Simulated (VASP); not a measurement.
## GaAs: convergence with the PAW data sets and smearing

A convergence test on GaAs: the PAW data sets and smearing. The series runs use PBE. The PAW data sets tried: minimal 64: Ga As; recommended 64: Ga_d As; recommended 54: Ga_d As; semicore 64: Ga_d As_d; gw 64: Ga_d_GW As_GW; hard 64: Ga_h As. The smearing tried: ISMEAR = -1, SIGMA = 0.01; ISMEAR = -1, SIGMA = 0.05; ISMEAR = -1, SIGMA = 0.1; ISMEAR = -1, SIGMA = 0.2; ISMEAR = -1, SIGMA = 0.5; ISMEAR = 2, SIGMA = 0.01; ISMEAR = 2, SIGMA = 0.05; ISMEAR = 2, SIGMA = 0.1; ISMEAR = 2, SIGMA = 0.2; ISMEAR = 2, SIGMA = 0.5; ISMEAR = -5. The start is a cell from a database of measured crystal structures.

Method: PBE; plane waves and PAW (Ga, As), in the first sound run; inputs show where later runs differ, in VASP 6.6.1.

**1. Starting point**

Symmetry: F-43m, No. 216, cubic system. Conventional cell: a = 5.654 Å, b = 5.654 Å, c = 5.654 Å, α = 90.00°, β = 90.00°, γ = 90.00°. Nearest to Ga lie 4 As at 2.45 Å. As has 4 Ga at 2.45 Å nearest. Farther neighbours are not listed.

Structure file:

```xyz
2
Lattice="0.0000 2.8268 2.8268 2.8268 0.0000 2.8268 2.8268 2.8268 0.0000" Properties=species:S:1:pos:R:3 pbc="T T T"
Ga    0.0000    0.0000    0.0000
As    1.4134    1.4134    1.4134
```

**2. PAW data sets: minimal 64: Ga As**

Data sets differ in which electrons are valence and how hard the partial waves are. PBE, the usual starting point, adds the gradient of the density.

The input, INCAR:

```
SYSTEM = GaAs
PREC = Accurate
ENCUT = 400
EDIFF = 1E-06
NELM = 100
ISMEAR = -1
SIGMA = 0.05
LREAL = .FALSE.
ALGO = Normal
GGA = PE
NBANDS = 10
LORBIT = 11
LWAVE = .FALSE.
LCHARG = .FALSE.
KPAR = 2
ISIF = 2
```

The input, POSCAR:

```
GaAs
1.0
    0.0000000000      2.8268500000      2.8268500000
    2.8268500000      0.0000000000      2.8268500000
    2.8268500000      2.8268500000      0.0000000000
Ga As
1 1
Direct
    0.0000000000      0.0000000000      0.0000000000
    0.2500000000      0.2500000000      0.2500000000
```

The input, KPOINTS:

```
Automatic mesh
0
Gamma
8 8 8
0 0 0
```

Potentials, in the order of the species: Ga and As (PBE family, release 64).

On the command line:

```console
> mpirun -np 2 vasp_std
```

What it wrote:

```text
[banner, memory and clock lines left out]
running    2 mpi-ranks, on    1 nodes
 distrk:  each k-point on    1 cores,    2 groups
 distr:  one band on    1 cores,    1 groups

 POSCAR found type information on POSCAR GaAs
 POSCAR found :  2 types and       2 ions
 LDA part: xc-table for (Slater+PW92), standard interpolation
 POSCAR, INCAR and KPOINTS ok, starting setup
 FFT: planning ... GRIDC
 FFT: planning ... GRID_SOFT
 FFT: planning ... GRID
 WAVECAR not read
 entering main loop
       N       E                     dE             d eps       ncg     rms          rms(c)
DAV:   1     0.153913054843E+02    0.15391E+02   -0.30072E+03   580   0.555E+02
DAV:   2    -0.763016889025E+01   -0.23021E+02   -0.22143E+02   798   0.890E+01
DAV:   3    -0.842465848806E+01   -0.79449E+00   -0.79345E+00   706   0.174E+01
DAV:   4    -0.842821935735E+01   -0.35609E-02   -0.35606E-02   686   0.132E+00
DAV:   5    -0.842823026701E+01   -0.10910E-04   -0.10910E-04   672   0.741E-02    0.387E+00
DAV:   6    -0.828423681316E+01    0.14399E+00   -0.22863E-01   624   0.191E+00    0.228E+00
DAV:   7    -0.825026822397E+01    0.33969E-01   -0.12657E-01   664   0.160E+00    0.591E-01
DAV:   8    -0.824989697010E+01    0.37125E-03   -0.10498E-02   626   0.509E-01    0.961E-02
DAV:   9    -0.825013179284E+01   -0.23482E-03   -0.48917E-04   678   0.138E-01    0.518E-02
DAV:  10    -0.825022237400E+01   -0.90581E-04   -0.11238E-04   638   0.646E-02    0.850E-03
DAV:  11    -0.825022696194E+01   -0.45879E-05   -0.11938E-05   696   0.170E-02    0.646E-03
DAV:  12    -0.825022721567E+01   -0.25373E-06   -0.16230E-06   626   0.677E-03
   1 F= -.82502272E+01 E0= -.82502198E+01  d E =-.147656E-04
```

Wall time 2.8 s (2 MPI ranks of Intel Xeon 6975P-C (Granite Rapids), shared host); peak memory 0.3 GiB; 4.9 s of CPU time.

The logs omit lines about the potential files and the build; timing stands in the text.

From OUTCAR (step 2):

```text
ion  position               nearest neighbor table
   1  0.000  0.000  0.000-   2 2.45   2 2.45   2 2.45   2 2.45
   2  0.250  0.250  0.250-   1 2.45   1 2.45   1 2.45   1 2.45

  LATTYP: Found a face centered cubic cell.
 ALAT       =     5.6537000000

 Subroutine GETGRP returns: Found 24 space group operations
 (whereof 24 operations were pure point group operations)

The static configuration has the point symmetry T_d .

 Found     29 irreducible k-points:

   k-points           NKPTS =     29   k-points in BZ     NKDIM =     29   number of bands    NBANDS=     10

   dimension x,y,z NGX =    28 NGY =   28 NGZ =   28
   dimension x,y,z NGXF=    56 NGYF=   56 NGZF=   56

   ENCUT  =  400.0 eV  29.40 Ry    5.42 a.u.   6.52  6.52  6.52*2*pi/ulx,y,z

   NELECT =       8.0000    total number of electrons

 k-points in reciprocal lattice and weights: Automatic mesh
   0.00000000  0.00000000  0.00000000       0.002
   0.12500000  0.00000000  0.00000000       0.016
   0.25000000  0.00000000  0.00000000       0.016
   0.37500000  0.00000000  0.00000000       0.016
   0.50000000  0.00000000  0.00000000       0.008
   0.12500000  0.12500000  0.00000000       0.012
   0.25000000  0.12500000  0.00000000       0.047
   0.37500000  0.12500000  0.00000000       0.047
   0.50000000  0.12500000  0.00000000       0.047
[...]
-0.37500000  0.50000000  0.12500000       0.023
  -0.25000000  0.50000000  0.25000000       0.012

 average (electrostatic) potential at core
       1 -14.6315       2 -51.4707

 E-fermi :   3.0674

 k-point     1 :       0.0000    0.0000    0.0000
  band No.  band energies     occupation
      1      -9.9548      2.00000
      2       2.7488      1.99659
      3       2.7488      1.99659
      4       2.7488      1.99659
      5       3.3278      0.01088
      6       6.5136      0.00000
      7       6.5136      0.00000
      8       6.5136      0.00000
      9      10.3661      0.00000
    ...

 k-point     2 :       0.1250    0.0000    0.0000
  band No.  band energies     occupation
      1      -9.7868      2.00000
      2       0.7964      2.00000
      3       2.5139      1.99997
      4       2.5139      1.99997
      5       4.3866      0.00000
      6       6.8612      0.00000
      7       6.8612      0.00000
      8       6.9753      0.00000
      9      11.3030      0.00000
    ...

 k-point     3 :       0.2500    0.0000    0.0000
  band No.  band energies     occupation
      1      -9.3130      2.00000
      2      -1.3842      2.00000
      3       2.0743      2.00000
      4       2.0743      2.00000
      5       4.2425      0.00000
      6       7.3771      0.00000
      7       7.3771      0.00000
      8       8.7356      0.00000
      9      11.7237      0.00000
    ...

  Total        1.1406724      1.1406724      1.1406724      0.0000000      0.0000000     -0.0000000
  in kB       40.4513684     40.4513684     40.4513684      0.0000000      0.0000000     -0.0000000
  external PRESSURE =      40.4513684 kB  Pullay stress =       0.0000000 kB

  energy-cutoff  :      400.00
  volume of cell :       45.18
      direct lattice vectors                 reciprocal lattice vectors
     0.000000000  2.826850000  2.826850000    -0.176875321  0.176875321  0.176875321
     2.826850000  0.000000000  2.826850000     0.176875321 -0.176875321  0.176875321
     2.826850000  2.826850000  0.000000000     0.176875321  0.176875321 -0.176875321

 POSITION                                       TOTAL-FORCE (eV/Angst)
 -----------------------------------------------------------------------------------
      0.00000      0.00000      0.00000        -0.000000      0.000000      0.000000
      1.41342      1.41342      1.41342         0.000000     -0.000000     -0.000000
 -----------------------------------------------------------------------------------
    total drift:                                0.000000      0.000000      0.000000

  FREE ENERGIE OF THE ION-ELECTRON SYSTEM (eV)
  ---------------------------------------------------
  free  energy   TOTEN  =        -8.2502272157 eV

  energy  without entropy=       -8.2502124501  energy(sigma->0) =       -8.25021983

 total charge
# of ion       s       p       d       tot
------------------------------------------
    1        1.088   1.205   0.140   2.433
    2        1.210   1.605   0.028   2.844
--------------------------------------------------
tot          2.298   2.810   0.168   5.277

[... 3 further parts left out ...]
```

The gap is read on the k-mesh alone, so it is an upper bound where the band edges lie off the mesh. Spin-orbit coupling is off here; it would split degenerate levels, and it lifts a valence top of As p states by about 0.1 eV. The data set Ga keeps the semicore shell frozen, which is cheaper and a little less accurate.

This step gave:

```
electronic steps               : 12
electrons                      : 8
bands                          : 10
irreducible k points           : 29
symmetry operations            : 24
free energy (TOTEN)            : -8.250 eV
Fermi energy                   : 3.067 eV
pressure                       : 4.045 GPa
metallic                       : no
valence top at k               : 0, 0, 0
conduction bottom at k         : 0, 0, 0
least direct gap at k          : 0, 0, 0
gap on the k-mesh              : 0.5790 eV
least direct gap on the k-mesh : 0.5790 eV
```

The series starts at -4.1251 eV an atom and 4.05 GPa, after 12 cycles in 2.8 s.

**3. PAW data sets: recommended 64: Ga d As**

This step: PBE; plane waves and PAW (Ga_d, As) (VASP 6.6.1).

INCAR: that of step 2 with these lines changed.

```diff
@@ -10,3 +10,3 @@
 GGA = PE
-NBANDS = 10
+NBANDS = 15
 LORBIT = 11
```

POSCAR is that of step 2.

KPOINTS is that of step 2.

PAW data sets: Ga_d and As (PBE family, release 64).

On the command line:

```console
> mpirun -np 2 vasp_std
```

What it wrote:

```text
[... set-up lines as in an earlier step ...]
 entering main loop
       N       E                     dE             d eps       ncg     rms          rms(c)
DAV:   1     0.735801307046E+02    0.73580E+02   -0.78847E+03   886   0.143E+03
DAV:   2    -0.279308426430E+01   -0.76373E+02   -0.73387E+02   961   0.276E+02
DAV:   3    -0.832316899515E+01   -0.55301E+01   -0.55131E+01  1024   0.638E+01
DAV:   4    -0.840515579352E+01   -0.81987E-01   -0.81975E-01  1114   0.882E+00
[...]
DAV:  10    -0.824275393342E+01   -0.65624E-04   -0.71274E-05  1120   0.900E-02    0.279E-02
DAV:  11    -0.824280474153E+01   -0.50808E-04   -0.72812E-05   975   0.669E-02    0.303E-03
DAV:  12    -0.824280504619E+01   -0.30466E-06   -0.11578E-06   888   0.161E-02
   1 F= -.82428050E+01 E0= -.82427926E+01  d E =-.249561E-04
```

Elapsed: 3.6 s, on 2 MPI ranks; peak memory 0.3 GiB.

From OUTCAR (step 3):

```text
  Total        0.9217661      0.9217661      0.9217661      0.0000000      0.0000000      0.0000000
  in kB       32.6883503     32.6883503     32.6883503      0.0000000      0.0000000      0.0000000
  external PRESSURE =      32.6883503 kB  Pullay stress =       0.0000000 kB

 POSITION                                       TOTAL-FORCE (eV/Angst)
 -----------------------------------------------------------------------------------
      0.00000      0.00000      0.00000        -0.000000     -0.000000     -0.000000
      1.41342      1.41342      1.41342         0.000000      0.000000      0.000000
 -----------------------------------------------------------------------------------
    total drift:                                0.000003      0.000003      0.000003

  FREE ENERGIE OF THE ION-ELECTRON SYSTEM (eV)
  ---------------------------------------------------
  free  energy   TOTEN  =        -8.2428050462 eV

  energy  without entropy=       -8.2427800901  energy(sigma->0) =       -8.24279257

[... 1 part as in an earlier step ...]

[... 2 further parts left out ...]
[key lines of the parts left out:]
E-fermi :   4.2212
```

With 18 valence electrons the pressure is 3.27 GPa, -0.78 GPa from the first of the series, after 12 cycles in 3.6 s.

**4. PAW data sets: recommended 54: Ga d As**

INCAR is that of step 3.

POSCAR is that of step 3.

KPOINTS is that of step 3.

The projector-augmented-wave data sets are Ga_d and As (PBE family, release 54).

On the command line:

```console
> mpirun -np 2 vasp_std
```

What it wrote:

```text
[... set-up lines as in an earlier step ...]
 entering main loop
       N       E                     dE             d eps       ncg     rms          rms(c)
[... 12 cycles as in an earlier step ...]
   1 F= -.82428050E+01 E0= -.82427926E+01  d E =-.249561E-04
```

Elapsed: 3.8 s, on 2 MPI ranks; peak memory 0.3 GiB.

Parts of OUTCAR (step 4):

```text
[... 6 parts as in an earlier step ...]

[... 1 further part left out ...]
[key lines of the parts left out:]
E-fermi :   4.2212
```

With 18 valence electrons the pressure is 3.27 GPa, -0.78 GPa from the first of the series, after 12 cycles in 3.8 s.

**5. PAW data sets: semicore 64: Ga d As d**

This step: PBE; plane waves and PAW (Ga_d, As_d) (VASP 6.6.1).

INCAR: that of step 4 with these lines changed.

```diff
@@ -10,3 +10,3 @@
 GGA = PE
-NBANDS = 15
+NBANDS = 20
 LORBIT = 11
```

POSCAR is that of step 4.

KPOINTS is that of step 4.

Potentials, in the order of the species: Ga_d and As_d (PBE family, release 64).

On the command line:

```console
> mpirun -np 2 vasp_std
```

What it wrote:

```text
[... set-up lines as in an earlier step ...]
 entering main loop
       N       E                     dE             d eps       ncg     rms          rms(c)
DAV:   1     0.160843889933E+03    0.16084E+03   -0.12127E+04  1372   0.523E+03
DAV:   2     0.145561634391E+02   -0.14629E+03   -0.14147E+03  1184   0.663E+02
DAV:   3    -0.756131199039E+01   -0.22117E+02   -0.21938E+02  1288   0.137E+02
DAV:   4    -0.840700904985E+01   -0.84570E+00   -0.84500E+00  1348   0.300E+01
[...]
DAV:  10    -0.825866827991E+01   -0.44696E-04   -0.17224E-04  1340   0.143E-01    0.234E-02
DAV:  11    -0.825871448264E+01   -0.46203E-04   -0.74118E-05  1424   0.789E-02    0.603E-03
DAV:  12    -0.825871479114E+01   -0.30850E-06   -0.54220E-06  1348   0.307E-02
   1 F= -.82587148E+01 E0= -.82587022E+01  d E =-.251302E-04
```

Wall time 4.4 s (2 MPI ranks); peak memory 0.3 GiB; 7.9 s of CPU time.

From OUTCAR (step 5):

```text
  Total        0.8179809      0.8179809      0.8179809      0.0000000     -0.0000000      0.0000000
  in kB       29.0078447     29.0078447     29.0078447      0.0000000     -0.0000000      0.0000000
  external PRESSURE =      29.0078447 kB  Pullay stress =       0.0000000 kB

 POSITION                                       TOTAL-FORCE (eV/Angst)
 -----------------------------------------------------------------------------------
      0.00000      0.00000      0.00000         0.000000      0.000000      0.000000
      1.41342      1.41342      1.41342        -0.000000     -0.000000     -0.000000
 -----------------------------------------------------------------------------------
    total drift:                                0.000002      0.000002      0.000003

  FREE ENERGIE OF THE ION-ELECTRON SYSTEM (eV)
  ---------------------------------------------------
  free  energy   TOTEN  =        -8.2587147911 eV

  energy  without entropy=       -8.2586896609  energy(sigma->0) =       -8.25870223

[... 1 part as in an earlier step ...]

[... 2 further parts left out ...]
[key lines of the parts left out:]
E-fermi :   3.4188
```

With 28 valence electrons the pressure is 2.90 GPa, -1.14 GPa from the first of the series, after 12 cycles in 4.4 s.

**6. PAW data sets: GW 64: Ga d GW As GW**

This step: PBE; plane waves and PAW (Ga_d_GW, As_GW) (VASP 6.6.1).

INCAR: that of step 5 with these lines changed.

```diff
@@ -2,3 +2,3 @@
 PREC = Accurate
-ENCUT = 400
+ENCUT = 530
 EDIFF = 1E-06
@@ -10,3 +10,3 @@
 GGA = PE
-NBANDS = 20
+NBANDS = 15
 LORBIT = 11
```

POSCAR is that of step 5.

KPOINTS is that of step 5.

The projector-augmented-wave data sets are Ga_d_GW and As_GW (PBE family, release 64).

On the command line:

```console
> mpirun -np 2 vasp_std
```

What it wrote:

```text
[... set-up lines as in an earlier step ...]
 entering main loop
       N       E                     dE             d eps       ncg     rms          rms(c)
DAV:   1     0.121105787020E+03    0.12111E+03   -0.10203E+04   926   0.147E+03
DAV:   2    -0.762763512322E+00   -0.12187E+03   -0.11719E+03   975   0.322E+02
DAV:   3    -0.810412244405E+01   -0.73414E+01   -0.72976E+01  1143   0.795E+01
DAV:   4    -0.840172826320E+01   -0.29761E+00   -0.29755E+00  1204   0.182E+01
[...]
DAV:  10    -0.823672260308E+01   -0.13102E-03   -0.15692E-04  1066   0.102E-01    0.724E-03
DAV:  11    -0.823673568216E+01   -0.13079E-04   -0.17830E-05  1101   0.408E-02    0.299E-03
DAV:  12    -0.823673599597E+01   -0.31381E-06   -0.11709E-06   981   0.859E-03
   1 F= -.82367360E+01 E0= -.82367225E+01  d E =-.269776E-04
```

Elapsed: 4.8 s, on 2 MPI ranks; peak memory 0.34 GiB; 8.8 s of CPU time.

Parts of OUTCAR (step 6):

```text
  Total        0.8558799      0.8558799      0.8558799      0.0000000      0.0000000     -0.0000000
  in kB       30.3518462     30.3518462     30.3518462      0.0000000      0.0000000     -0.0000000
  external PRESSURE =      30.3518462 kB  Pullay stress =       0.0000000 kB

 POSITION                                       TOTAL-FORCE (eV/Angst)
 -----------------------------------------------------------------------------------
      0.00000      0.00000      0.00000         0.000000     -0.000000     -0.000000
      1.41342      1.41342      1.41342        -0.000000      0.000000      0.000000
 -----------------------------------------------------------------------------------
    total drift:                                0.000000      0.000000      0.000000

  FREE ENERGIE OF THE ION-ELECTRON SYSTEM (eV)
  ---------------------------------------------------
  free  energy   TOTEN  =        -8.2367359960 eV

  energy  without entropy=       -8.2367090183  energy(sigma->0) =       -8.23672251

[... 1 part as in an earlier step ...]

[... 2 further parts left out ...]
[key lines of the parts left out:]
E-fermi :   4.1312
```

With 18 valence electrons the pressure is 3.04 GPa, -1.01 GPa from the first of the series, after 12 cycles in 4.8 s.

**7. PAW data sets: hard 64: Ga h As**

This step: PBE; plane waves and PAW (Ga_h, As) (VASP 6.6.1).

INCAR is that of step 6.

POSCAR is that of step 6.

KPOINTS is that of step 6.

The projector-augmented-wave data sets are Ga_h and As (PBE family, release 64).

On the command line:

```console
> mpirun -np 2 vasp_std
```

What it wrote:

```text
[... set-up lines as in an earlier step ...]
 entering main loop
       N       E                     dE             d eps       ncg     rms          rms(c)
DAV:   1     0.118851138763E+03    0.11885E+03   -0.89204E+03   870   0.131E+03
DAV:   2    -0.163252565276E+01   -0.12048E+03   -0.11679E+03   954   0.329E+02
DAV:   3    -0.825356930339E+01   -0.66210E+01   -0.65927E+01  1143   0.782E+01
DAV:   4    -0.840854998289E+01   -0.15498E+00   -0.15496E+00  1113   0.142E+01
[...]
DAV:  10    -0.824280217195E+01   -0.38049E-04   -0.57705E-05  1101   0.519E-02    0.319E-02
DAV:  11    -0.824286480649E+01   -0.62635E-04   -0.78154E-05   940   0.453E-02    0.415E-03
DAV:  12    -0.824286535462E+01   -0.54813E-06   -0.20642E-06  1156   0.117E-02
   1 F= -.82428654E+01 E0= -.82428531E+01  d E =-.245052E-04
```

Elapsed: 4.8 s, on 2 MPI ranks; peak memory 0.33 GiB.

From OUTCAR (step 7):

```text
  Total        0.8730625      0.8730625      0.8730625      0.0000000      0.0000000     -0.0000000
  in kB       30.9611876     30.9611876     30.9611876      0.0000000      0.0000000     -0.0000000
  external PRESSURE =      30.9611876 kB  Pullay stress =       0.0000000 kB

 POSITION                                       TOTAL-FORCE (eV/Angst)
 -----------------------------------------------------------------------------------
      0.00000      0.00000      0.00000         0.000000      0.000000      0.000000
      1.41342      1.41342      1.41342        -0.000000     -0.000000     -0.000000
 -----------------------------------------------------------------------------------
    total drift:                               -0.000005     -0.000005     -0.000005

  FREE ENERGIE OF THE ION-ELECTRON SYSTEM (eV)
  ---------------------------------------------------
  free  energy   TOTEN  =        -8.2428653546 eV

  energy  without entropy=       -8.2428408494  energy(sigma->0) =       -8.24285310

[... 2 parts as in an earlier step ...]

[... 1 further part left out ...]
[key lines of the parts left out:]
E-fermi :   4.8459
```

With 18 valence electrons the pressure is 3.10 GPa, -0.95 GPa from the first of the series, after 12 cycles in 4.8 s.

**8. The PAW data sets series as a table**

This step: convergence of PBE results with the datasets; plane waves and PAW (VASP 6.6.1).

Derived from the runs above.

Results of the series, by row:

```csv
setting,status,pressure (GPa),gap (eV),SCF cycles,wall time (s)
"minimal 64: Ga As, 400 eV",converged,4.045,0.579,12,2.8
"recommended 64: Ga_d As, 400 eV",converged,3.269,0.5166,12,3.6
"recommended 54: Ga_d As, 400 eV",converged,3.269,0.5166,12,3.8
"semicore 64: Ga_d As_d, 400 eV",converged,2.901,0.516,12,4.4
"gw 64: Ga_d_GW As_GW, 530 eV",converged,3.035,0.5074,12,4.8
"hard 64: Ga_h As, 530 eV",converged,3.096,0.5188,12,4.8
```

(Part 1 of 3 ends here.)

[Lines on the potential files, build, host, timing and source positions are cut from VASP's logs without a mark.]

[Logs are printed without paths, hosts, clocks, repeated set-up lines and the standing remarks that a program may print on its own settings, such as how far it seeks lower states.]

[Hosts, paths, dates, database ids (printed as entryN), source tags and the programs' standing remarks are cut or masked in the printed files.]

[A measured line is paired with the nearest computed mode of its activity, which favours agreement.]

[In band tables of VASP the shares of atoms and orbitals are scaled to a sum of 1 inside the atoms' spheres.]
